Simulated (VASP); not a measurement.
# GaCuSe2 with PBE + D3(BJ): from relaxation to properties, part 2 of 4

What structure and properties does PBE + D3(BJ) give GaCuSe2, and how near are they to the measured ones? The start is a cell from a database of measured crystal structures.

VASP 6.6.1, plane waves and PAW; the level of theory is named at each step.

Still holding for the runs below: This run has no spin polarisation, although Cu can carry a moment.

So far, gap on the k-mesh (eV): step 2 (full relaxation (PBE + D3(BJ))) 0.180. The relaxed cell has a = 5.594, c = 11.102 Å (conventional setting).

## Step 3: Single point with fields (PBE + D3(BJ))

Level of this step: PBE with D3(BJ), no spin polarisation; plane waves and PAW (Ga_d, Cu, Se) (VASP).

A single point on the relaxed cell gives a clean self-consistent state, with density, ELF and potential written out.

Contents of INCAR:

```
SYSTEM = GaCuSe2
PREC = Accurate
ENCUT = 400
EDIFF = 1E-06
NELM = 100
ISMEAR = 0
SIGMA = 0.05
LREAL = .FALSE.
ALGO = Normal
GGA = PE
IVDW = 12
NBANDS = 44
LASPH = .TRUE.
LORBIT = 11
LWAVE = .FALSE.
LCHARG = .TRUE.
ISIF = 2
LELF = .TRUE.
LVHAR = .TRUE.
```

Contents of POSCAR:

```
GaCuSe2
1.0
   -2.7970952541      2.7970952541      5.5511515154
    2.7970952541     -2.7970952541      5.5511515154
    2.7970952541      2.7970952541     -5.5511515154
Ga Cu Se
2 2 4
Direct
    0.5000000000      0.5000000000      0.0000000000
    0.2500000000      0.7500000000      0.5000000000
    0.0000000000      0.0000000000      0.0000000000
    0.7500000000      0.2500000000      0.5000000000
    0.3750000000      0.3683418803      0.4933418803
    0.6316581197      0.1250000000      0.0066581197
    0.8750000000      0.8816581197      0.5066581197
    0.1183418803      0.6250000000      0.9933418803
```

Contents of KPOINTS:

```
Automatic mesh
0
Gamma
6 6 6
0 0 0
```

PAW data sets: Ga_d, Cu and Se (PBE family, release 64).

Run with:

```console
$ mpirun -np 4 vasp_std
```

Output:

```text
[banner, memory and clock lines left out]
running    4 mpi-ranks, on    1 nodes
 distrk:  each k-point on    4 cores,    1 groups
 distr:  one band on    1 cores,    4 groups

 POSCAR found type information on POSCAR GaCuSe
 POSCAR found :  3 types and       8 ions
 LDA part: xc-table for (Slater+PW92), standard interpolation
 POSCAR, INCAR and KPOINTS ok, starting setup
 FFT: planning ... GRIDC
 FFT: planning ... GRID_SOFT
 FFT: planning ... GRID
 WAVECAR not read
 entering main loop
       N       E                     dE             d eps       ncg     rms          rms(c)
DAV:   1     0.653796954181E+03    0.65380E+03   -0.27044E+04  2692   0.184E+03
DAV:   2     0.821319311273E+02   -0.57167E+03   -0.55439E+03  2696   0.497E+02
DAV:   3    -0.247373193566E+02   -0.10687E+03   -0.10380E+03  3324   0.193E+02
DAV:   4    -0.324240359671E+02   -0.76867E+01   -0.75957E+01  3660   0.510E+01
DAV:   5    -0.326862295552E+02   -0.26219E+00   -0.26167E+00  3748   0.101E+01    0.120E+01
DAV:   6    -0.328025399395E+02   -0.11631E+00   -0.32604E+01  3676   0.888E+01    0.897E+00
DAV:   7    -0.309582233813E+02    0.18443E+01   -0.78689E+00  3440   0.663E+01    0.370E+00
DAV:   8    -0.311582993624E+02   -0.20008E+00   -0.34301E+00  4040   0.213E+01    0.299E+00
DAV:   9    -0.310536980374E+02    0.10460E+00   -0.95998E-01  3716   0.166E+01    0.493E-01
DAV:  10    -0.310550929091E+02   -0.13949E-02   -0.60947E-02  3736   0.406E+00    0.183E-01
DAV:  11    -0.310562443827E+02   -0.11515E-02   -0.12076E-02  4104   0.152E+00    0.134E-01
DAV:  12    -0.310559917218E+02    0.25266E-03   -0.18720E-03  3808   0.810E-01    0.217E-02
DAV:  13    -0.310560159018E+02   -0.24180E-04   -0.19632E-04  3232   0.808E-02    0.132E-02
DAV:  14    -0.310560243842E+02   -0.84824E-05   -0.48891E-05  3680   0.107E-01    0.104E-02
DAV:  15    -0.310560223589E+02    0.20253E-05   -0.12392E-05  3152   0.694E-02    0.278E-03
DAV:  16    -0.310560229007E+02   -0.54181E-06   -0.32484E-06  2480   0.113E-02
   1 F= -.33803573E+02 E0= -.33803568E+02  d E =-.102443E-04
```

Elapsed: 2.3 min, on 4 MPI ranks of AMD EPYC 7R43, shared host; peak memory 0.78 GiB.

From OUTCAR (step 3):

```text
  LATTYP: Found a body centered tetragonal cell.
 ALAT       =     5.5941905082
 C/A-ratio  =     1.9846129685

 Found     30 irreducible k-points:

   ENCUT  =  400.0 eV  29.40 Ry    5.42 a.u.  11.12 11.12 11.12*2*pi/ulx,y,z

   NELECT =      72.0000    total number of electrons

 E-fermi :   4.1709

 k-point     1 :       0.0000    0.0000    0.0000
  band No.  band energies     occupation
    ...
     32       2.3417      2.00000
     33       2.4408      2.00000
     34       3.9848      2.00000
     35       3.9848      2.00000
     36       4.0810      1.98907
     37       4.2609      0.01093
     38       5.9806      0.00000
     39       6.2343      0.00000
     40       8.0167      0.00000
     41       8.0167      0.00000
    ...

 k-point     2 :       0.1667   -0.0000    0.0000
  band No.  band energies     occupation
    ...
     32       2.4706      2.00000
     33       2.5054      2.00000
     34       3.1859      2.00000
     35       3.7310      2.00000
     36       3.9489      2.00000
     37       5.2220      0.00000
     38       6.3837      0.00000
     39       6.4968      0.00000
     40       7.5521      0.00000
     41       7.7571      0.00000
    ...

 Edisp (eV)   -2.74755

  Total       0.02030     0.02030     0.01377     0.00000    -0.00000     0.00000
  in kB       0.18722     0.18722     0.12696     0.00000    -0.00000     0.00000
  external pressure =        0.17 kB  Pullay stress =        0.00 kB

 POSITION                                       TOTAL-FORCE (eV/Angst)
 -----------------------------------------------------------------------------------
      0.00000      0.00000      5.55115        -0.000000     -0.000000     -0.000000
      2.79710      0.00000      2.77558         0.000000      0.000000      0.000000
      0.00000      0.00000      0.00000         0.000000      0.000000      0.000000
      0.00000      2.79710      2.77558        -0.000000     -0.000000      0.000000
      1.36130      1.39855      1.38779         0.003153      0.000000      0.000000
     -1.39855      1.43579      4.16336        -0.000000     -0.003153      0.000000
      1.43579      1.39855      6.93894        -0.003153      0.000000      0.000000
      4.19564      1.36130     -1.38779        -0.000000      0.003153      0.000000
 -----------------------------------------------------------------------------------
    total drift:                               -0.000000     -0.000000     -0.000008

  FREE ENERGIE OF THE ION-ELECTRON SYSTEM (eV)
  ---------------------------------------------------
  free  energy   TOTEN  =       -33.8035732138 eV

  energy  without entropy=      -33.8035629695  energy(sigma->0) =      -33.80356809

[... 6 parts as in an earlier step ...]

[... 7 further parts left out ...]
```

This step gave:

```yaml
scf_cycles: 16
pressure: 0.01671 GPa
gap_on_the_k_mesh: 0.1799 eV
least_direct_gap_on_the_k_mesh: 0.1799 eV
```

Valence electrons inside each PAW sphere by angular momentum. Sphere charges, by row:

```tsv
atom	s (e)	p (e)	d (e)	tot (e)
Ga1	0.875	0.717	10.02	11.61
Ga2	0.875	0.717	10.02	11.61
Cu3	0.376	0.357	9.27	10
Cu4	0.376	0.357	9.27	10
Se5	1.445	2.389	0.051	3.886
Se6	1.445	2.389	0.051	3.886
Se7	1.445	2.389	0.051	3.886
Se8	1.445	2.389	0.051	3.886
```

ELF in the ac plane of the conventional cell at fractional y = 0.000, with atoms of Ga and Cu within 0.2 Å of it. It is the smooth field of the valence electrons, not physical close to the nuclei.

Values, 24 rows by 15 columns, each cell a mean:
```
0.02 0.09 0.18 0.19 0.16 0.09 0.03 0.02 0.03 0.06 0.13 0.19 0.18 0.14 0.04
0.14 0.18 0.23 0.32 0.33 0.22 0.11 0.06 0.08 0.17 0.30 0.35 0.27 0.19 0.16
0.17 0.22 0.35 0.48 0.48 0.35 0.20 0.14 0.16 0.28 0.43 0.50 0.41 0.27 0.18
0.11 0.18 0.34 0.45 0.43 0.30 0.20 0.17 0.18 0.24 0.37 0.46 0.40 0.25 0.13
0.04 0.08 0.17 0.26 0.26 0.19 0.15 0.10 0.12 0.18 0.22 0.27 0.21 0.11 0.05
0.01 0.03 0.07 0.14 0.17 0.17 0.06 0.01 0.02 0.13 0.17 0.16 0.10 0.04 0.02
0.02 0.04 0.11 0.19 0.19 0.17 0.08 0.02 0.04 0.14 0.18 0.20 0.14 0.06 0.02
0.05 0.12 0.25 0.36 0.33 0.22 0.17 0.14 0.16 0.19 0.28 0.36 0.31 0.17 0.07
0.16 0.24 0.39 0.50 0.48 0.35 0.22 0.17 0.18 0.28 0.43 0.51 0.45 0.30 0.19
0.26 0.30 0.40 0.46 0.43 0.31 0.18 0.11 0.13 0.25 0.39 0.46 0.44 0.34 0.27
0.18 0.26 0.31 0.33 0.25 0.15 0.07 0.04 0.05 0.11 0.21 0.31 0.33 0.29 0.21
0.11 0.13 0.27 0.24 0.14 0.05 0.02 0.01 0.02 0.04 0.10 0.21 0.27 0.21 0.08
0.10 0.17 0.29 0.28 0.19 0.09 0.03 0.02 0.03 0.06 0.14 0.26 0.29 0.25 0.10
0.24 0.29 0.36 0.42 0.35 0.22 0.11 0.05 0.08 0.17 0.30 0.40 0.40 0.32 0.26
0.24 0.31 0.43 0.49 0.46 0.37 0.24 0.16 0.19 0.31 0.43 0.48 0.46 0.36 0.26
0.12 0.20 0.33 0.44 0.48 0.42 0.31 0.26 0.27 0.36 0.46 0.46 0.38 0.25 0.14
0.03 0.08 0.17 0.29 0.37 0.33 0.26 0.18 0.22 0.30 0.35 0.34 0.22 0.11 0.05
0.01 0.03 0.07 0.16 0.26 0.27 0.13 0.10 0.08 0.23 0.27 0.21 0.10 0.04 0.02
0.02 0.03 0.08 0.17 0.27 0.28 0.17 0.10 0.11 0.25 0.28 0.22 0.11 0.05 0.02
0.05 0.11 0.21 0.32 0.39 0.34 0.29 0.24 0.26 0.31 0.37 0.36 0.26 0.15 0.07
0.14 0.21 0.36 0.48 0.49 0.41 0.29 0.23 0.26 0.36 0.47 0.50 0.43 0.27 0.16
0.17 0.20 0.31 0.45 0.46 0.34 0.19 0.11 0.14 0.27 0.42 0.47 0.38 0.24 0.18
0.10 0.15 0.19 0.27 0.28 0.19 0.08 0.04 0.05 0.14 0.26 0.30 0.22 0.17 0.12
0.01 0.06 0.17 0.17 0.14 0.07 0.03 0.01 0.02 0.05 0.12 0.18 0.17 0.11 0.01
```
Columns run along a (5.6 Å), rows up along c (11.1 Å), edges of the conventional cell, whose origin can differ from the input's. Atoms in or near the plane, at fractional coordinates: Ga at (0.00, 0.50), Ga at (0.50, 0.25), Cu at (0.00, 0.00), Cu at (0.50, 0.75).

Electrostatic potential energy in the ac plane of the conventional cell at fractional y = 0.000, with atoms of Ga and Cu within 0.2 Å of it. With pseudopotentials it is smooth inside the atoms' cores, unlike the true potential.

Values in eV, 24 rows by 15 columns, each cell a mean:
```
-43 -33 -11   1   3   3   4   4   4   4   3   2  -3 -24 -40
-19 -11  -1   1   2   3   3   4   3   3   3   2   0  -6 -16
  1   1   1   1   2   2   3   3   3   2   2   1   1   1   1
  3   3   2   2   1   1   0  -3  -2   1   1   2   2   3   3
  4   3   3   3   1  -5 -21 -31 -27 -11   0   2   3   3   4
  4   4   4   3   0 -15 -38 -45 -43 -26  -3   2   3   4   4
  4   4   4   3   1 -12 -34 -43 -40 -22  -2   2   3   4   4
  3   3   3   3   2  -1 -11 -20 -16  -5   1   2   3   3   3
  2   2   2   2   2   2   1   1   1   2   2   2   2   2   2
 -7  -3  -1   1   2   2   3   3   3   3   2   1   0  -2  -5
-33 -23  -7   0   2   3   3   4   4   3   2   1  -3 -16 -30
-46 -39 -18  -2   2   3   4   4   4   3   3   0  -8 -31 -45
-44 -35 -15  -1   2   3   4   4   4   3   3   1  -7 -27 -42
-23 -14  -4   0   2   3   3   3   3   3   2   1  -1  -9 -20
 -2  -1   1   1   1   2   2   2   2   2   2   1   1   0  -1
  2   2   2   2   1   0  -3  -6  -5  -1   0   1   2   2   2
  4   3   3   2   0  -8 -24 -34 -30 -15  -3   1   3   3   3
  4   4   3   2  -2 -19 -40 -45 -44 -29  -7   1   3   3   4
  4   4   3   2  -2 -16 -36 -44 -42 -26  -6   1   3   3   4
  4   3   3   2   0  -4 -15 -23 -20  -9  -1   1   2   3   3
  3   2   2   2   1   1   0  -1  -1   0   1   1   2   2   3
 -3  -1   1   2   2   2   2   2   2   2   2   2   1   0  -2
-30 -20  -4   1   3   3   3   4   4   3   3   2   0 -12 -27
-45 -37 -14   1   3   4   4   4   4   4   3   2  -4 -27 -44
```
Columns run along a (5.6 Å; values clipped at the 3rd and 97th percentile), rows up along c (11.1 Å), edges of the conventional cell, whose origin can differ from the input's. Atoms in or near the plane, at fractional coordinates: Ga at (0.00, 0.50), Ga at (0.50, 0.25), Cu at (0.00, 0.00), Cu at (0.50, 0.75).

Valence density in the ac plane of the conventional cell at fractional y = 0.000, with atoms of Ga and Cu within 0.2 Å of it. It is the smooth field of the valence electrons, not physical close to the nuclei.

Ten steps, logarithmic in the rise over the least value, from '0' (0 e/Å³) to '9' (14 e/Å³), each cell a mean:
```
973100000001258
532110000011124
111111100111111
001111222111100
000112566321000
000014899621000
000013798521000
000112354211000
011111111111110
221111000011112
752110000001246
984100000001269
973100000001268
532110000001135
111111100111111
001111222111100
000112576421000
000014899621000
000014798521000
000112454211000
011111111111110
221111000011112
652110000001236
973100000001269
```
Columns run along a (5.6 Å), rows up along c (11.1 Å), edges of the conventional cell, whose origin can differ from the input's. Atoms in or near the plane, at fractional coordinates: Ga at (0.00, 0.50), Ga at (0.50, 0.25), Cu at (0.00, 0.00), Cu at (0.50, 0.75).

In this run the pressure is 0.02 GPa, small enough to go on.

## Step 4: Bands along the symmetry lines (PBE + D3(BJ))

Levels along the symmetry lines show where the bands peak and cross; KPOINTS_OPT computes them in the converged potential.

Contents of INCAR:

```
SYSTEM = GaCuSe2
PREC = Accurate
ENCUT = 400
EDIFF = 1E-06
NELM = 100
ISMEAR = 0
SIGMA = 0.05
LREAL = .FALSE.
ALGO = Normal
GGA = PE
IVDW = 12
NBANDS = 56
LASPH = .TRUE.
LORBIT = 11
LWAVE = .FALSE.
LCHARG = .FALSE.
KPAR = 4
```

POSCAR is that of step 3.

KPOINTS is that of step 3.

Contents of KPOINTS_OPT:

```
Line mode
12
Line-mode
Reciprocal
  0.00000000   0.00000000   0.00000000 GAMMA
  0.00000000   0.00000000   0.50000000 X

  0.00000000   0.00000000   0.50000000 X
 -0.12694581   0.12694581   0.50000000 Y

 -0.12694581   0.12694581   0.50000000 Y
 -0.31347290   0.31347290   0.31347290 S

 -0.31347290   0.31347290   0.31347290 S
  0.00000000   0.00000000   0.00000000 GAMMA

  0.00000000   0.00000000   0.00000000 GAMMA
  0.50000000   0.50000000  -0.50000000 Z

  0.50000000   0.50000000  -0.50000000 Z
  0.31347290   0.68652710  -0.31347290 S1

  0.31347290   0.68652710  -0.31347290 S1
  0.00000000   0.50000000   0.00000000 N

  0.00000000   0.50000000   0.00000000 N
  0.25000000   0.25000000   0.25000000 P

  0.25000000   0.25000000   0.25000000 P
  0.50000000   0.50000000  -0.12694581 Y1

  0.50000000   0.50000000  -0.12694581 Y1
  0.50000000   0.50000000  -0.50000000 Z

  0.00000000   0.00000000   0.50000000 X
  0.25000000   0.25000000   0.25000000 P
```

Run with:

```console
$ mpirun -np 4 vasp_std
```

Output:

```text
[... set-up lines as in an earlier step ...]
 entering main loop
       N       E                     dE             d eps       ncg     rms          rms(c)
DAV:   1     0.654178384654E+03    0.65418E+03   -0.25399E+04  3696   0.145E+03
DAV:   2     0.851646418917E+02   -0.56901E+03   -0.52604E+03  3496   0.442E+02
DAV:   3    -0.256147659490E+02   -0.11078E+03   -0.10641E+03  3912   0.158E+02
DAV:   4    -0.324861071970E+02   -0.68713E+01   -0.68078E+01  4520   0.422E+01
DAV:   5    -0.326844002950E+02   -0.19829E+00   -0.19819E+00  4264   0.772E+00    0.120E+01
DAV:   6    -0.328620596054E+02   -0.17766E+00   -0.21358E+01  4768   0.697E+01    0.902E+00
DAV:   7    -0.310342300141E+02    0.18278E+01   -0.61368E+00  4520   0.526E+01    0.345E+00
DAV:   8    -0.311162032088E+02   -0.81973E-01   -0.14259E+00  5352   0.141E+01    0.247E+00
DAV:   9    -0.310657365535E+02    0.50467E-01   -0.59852E-01  4544   0.126E+01    0.796E-01
DAV:  10    -0.310547477137E+02    0.10989E-01   -0.52270E-02  4864   0.426E+00    0.107E-01
DAV:  11    -0.310558965130E+02   -0.11488E-02   -0.79030E-03  4144   0.364E-01    0.788E-02
DAV:  12    -0.310560214537E+02   -0.12494E-03   -0.39617E-04  5304   0.272E-01    0.373E-02
DAV:  13    -0.310560252091E+02   -0.37554E-05   -0.88860E-05  5024   0.110E-01    0.206E-02
DAV:  14    -0.310560216150E+02    0.35941E-05   -0.25798E-05  4776   0.814E-02    0.636E-03
DAV:  15    -0.310560228748E+02   -0.12598E-05   -0.76229E-06  4232   0.175E-02    0.204E-03
DAV:  16    -0.310560228465E+02    0.28341E-07   -0.62869E-07  2912   0.723E-03
   1 F= -.33803573E+02 E0= -.33803568E+02  d E =-.102957E-04
 Start KPOINTS_OPT (optional k-point list driver)
k-point batch [1-30\132]
       N       E                     dE             ncg
DAV:   1     0.129929488336E+05   -0.25497E+05     3712
DAV:   2    -0.407011981992E+04   -0.17063E+05     3464
DAV:   3    -0.751627913092E+04   -0.34462E+04     3888
DAV:   4    -0.773354365753E+04   -0.21726E+03     4384
DAV:   5    -0.773971085138E+04   -0.61672E+01     4104
DAV:   6    -0.773997914211E+04   -0.26829E+00     4928
DAV:   7    -0.773998589567E+04   -0.67536E-02     4464
DAV:   8    -0.773998603425E+04   -0.13858E-03     5008
DAV:   9    -0.773998603631E+04   -0.20589E-05     2944
DAV:  10    -0.773998603660E+04   -0.28547E-06     2576
[...]
k-point batch [121-132\132]
       N       E                     dE             ncg
DAV:   1     0.305031536683E+05   -0.14830E+05     1496
DAV:   2     0.236859567288E+05   -0.68172E+04     1376
DAV:   3     0.223055171438E+05   -0.13804E+04     1552
DAV:   4     0.222169204270E+05   -0.88597E+02     1792
DAV:   5     0.222147574597E+05   -0.21630E+01     1632
DAV:   6     0.222146594404E+05   -0.98019E-01     2024
DAV:   7     0.222146571950E+05   -0.22454E-02     1752
DAV:   8     0.222146571467E+05   -0.48300E-04     2016
DAV:   9     0.222146571460E+05   -0.64353E-06     1160
```

It took 9.6 min on 4 MPI ranks; peak memory 2 GiB; 38 min of CPU time.

From OUTCAR (step 4):

```text
 Found     30 irreducible k-points:

   k-points           NKPTS =     30   k-points in BZ     NKDIM =     30   number of bands    NBANDS=     56

   NELECT =      72.0000    total number of electrons

 E-fermi :   4.1709

 k-point     1 :       0.0000    0.0000    0.0000
  band No.  band energies     occupation
    ...
     32       2.3420      2.00000
     33       2.4411      2.00000
     34       3.9849      2.00000
     35       3.9849      2.00000
     36       4.0810      1.98901
     37       4.2609      0.01099
     38       5.9806      0.00000
     39       6.2343      0.00000
     40       8.0166      0.00000
     41       8.0166      0.00000
    ...

 k-point     2 :       0.1667   -0.0000    0.0000
  band No.  band energies     occupation
    ...
     32       2.4709      2.00000
     33       2.5056      2.00000
     34       3.1861      2.00000
     35       3.7311      2.00000
     36       3.9490      2.00000
     37       5.2219      0.00000
     38       6.3837      0.00000
     39       6.4968      0.00000
     40       7.5521      0.00000
     41       7.7571      0.00000
    ...

 Edisp (eV)   -2.74755

  Total      -0.01278    -0.01278    -0.01944     0.00000     0.00000     0.00000
  in kB      -0.11785    -0.11785    -0.17926     0.00000     0.00000     0.00000
  external pressure =       -0.14 kB  Pullay stress =        0.00 kB

 POSITION                                       TOTAL-FORCE (eV/Angst)
 -----------------------------------------------------------------------------------
      0.00000      0.00000      5.55115         0.000000     -0.000000     -0.000000
      2.79710      0.00000      2.77558         0.000000      0.000000      0.000000
      0.00000      0.00000      0.00000         0.000000      0.000000      0.000000
      0.00000      2.79710      2.77558         0.000000     -0.000000     -0.000000
      1.36130      1.39855      1.38779         0.002593     -0.000000      0.000000
     -1.39855      1.43579      4.16336         0.000000     -0.002593     -0.000000
      1.43579      1.39855      6.93894        -0.002593      0.000000     -0.000000
      4.19564      1.36130     -1.38779        -0.000000      0.002593      0.000000
 -----------------------------------------------------------------------------------
    total drift:                               -0.000000     -0.000000     -0.000008

  FREE ENERGIE OF THE ION-ELECTRON SYSTEM (eV)
  ---------------------------------------------------
  free  energy   TOTEN  =       -33.8035731595 eV

  energy  without entropy=      -33.8035628638  energy(sigma->0) =      -33.80356801

[... 9 parts as in an earlier step ...]

[... 5 further parts left out ...]
```

Spin-orbit coupling is off here; it would split degenerate levels.

This step gave:

```yaml
bands: 56
pressure: -0.01383 GPa
least_gap_on_mesh_and_path: 0.1798 eV
least_direct_gap_on_mesh_and_path: 0.1799 eV
```

Electronic bands along the path, in eV, zero at the valence-band top; v1 is the highest filled band, c1 the lowest empty one:

```tsv
point	v4	v3	v2	v1	c1	c2	c3	c4
Γ	-1.64	-0.10	-0.10	0.00	0.18	1.90	2.15	3.94
0.45 of the way	-1.43	-1.31	-0.60	-0.23	1.57	2.14	3.19	3.61
X	-0.86	-0.86	-0.51	-0.51	1.08	1.08	3.36	3.36
0.55 of the way	-0.87	-0.87	-0.59	-0.59	1.18	1.18	3.56	3.56
Y	-0.89	-0.89	-0.72	-0.72	1.37	1.37	3.89	3.89
0.55 of the way	-1.32	-1.12	-0.79	-0.68	1.87	2.00	2.81	3.58
S	-1.49	-1.23	-0.78	-0.61	1.89	2.31	2.48	3.44
0.55 of the way	-1.51	-1.14	-0.60	-0.41	1.74	2.62	2.99	3.24
Γ	-1.64	-0.10	-0.10	0.00	0.18	1.90	2.15	3.94
0.45 of the way	-1.58	-0.90	-0.44	-0.44	1.45	1.92	2.31	2.92
Z	-1.26	-1.26	-0.95	-0.95	1.75	1.75	1.90	1.90
0.45 of the way	-1.38	-1.10	-1.01	-0.85	1.76	1.97	2.10	2.32
S1	-1.49	-1.23	-0.78	-0.61	1.89	2.31	2.48	3.44
0.45 of the way	-1.45	-1.22	-0.99	-0.51	1.99	2.41	2.73	3.69
N	-1.38	-1.26	-1.18	-0.59	2.13	2.50	3.18	4.08
0.45 of the way	-1.23	-1.14	-0.83	-0.77	1.71	2.12	3.18	3.96
P	-0.87	-0.87	-0.71	-0.71	1.51	1.51	3.13	3.13
0.45 of the way	-0.92	-0.87	-0.66	-0.65	1.22	1.50	3.33	3.38
Y1	-0.89	-0.89	-0.72	-0.72	1.37	1.37	3.89	3.89
0.55 of the way	-1.08	-1.08	-0.97	-0.97	1.90	1.90	2.44	2.44
Z	-1.26	-1.26	-0.95	-0.95	1.75	1.75	1.90	1.90
jump to X	-0.86	-0.86	-0.51	-0.51	1.08	1.08	3.36	3.36
0.45 of the way	-0.86	-0.86	-0.61	-0.61	1.26	1.26	3.28	3.28
P	-0.87	-0.87	-0.71	-0.71	1.51	1.51	3.13	3.13
```

Of the projections kept (Ga, Cu, Se), the largest for each band there; the rest of the weight can lie on other orbitals:

```tsv
point	v4	v3	v2	v1	c1	c2	c3	c4
Γ	Cu 0.93	Cu 0.53	Cu 0.53	Cu 0.55	Se 0.49	Ga 0.38	Se 0.40	Ga 0.59
X	Cu 0.69	Cu 0.69	Cu 0.65	Cu 0.65	Ga 0.42	Ga 0.42	Ga 0.34	Ga 0.34
Y	Cu 0.70	Cu 0.70	Cu 0.69	Cu 0.69	Se 0.46	Se 0.46	Se 0.40	Se 0.40
S	Cu 0.86	Cu 0.82	Cu 0.67	Cu 0.67	Ga 0.45	Se 0.52	Ga 0.43	Se 0.43
Γ	Cu 0.93	Cu 0.53	Cu 0.53	Cu 0.55	Se 0.49	Ga 0.38	Se 0.40	Ga 0.59
Z	Cu 0.73	Cu 0.73	Cu 0.74	Cu 0.74	Ga 0.40	Ga 0.40	Ga 0.39	Ga 0.39
```

The path finds the gap of the mesh within 0.02 eV, so the mesh comes close to both band edges.

(Continued in part 3 of 4.)

[Lines on the potential files, build, host, timing and source positions are cut from VASP's logs without a mark.]

[Logs are printed without paths, hosts, clocks, repeated set-up lines and the standing remarks that a program may print on its own settings, such as how far it seeks lower states.]

[Hosts, paths, dates, database ids (printed as entryN), source tags and the programs' standing remarks are cut or masked in the printed files.]

[A measured line is paired with the nearest computed mode of its activity, which favours agreement.]

[In band tables of VASP the shares of atoms and orbitals are scaled to a sum of 1 inside the atoms' spheres.]
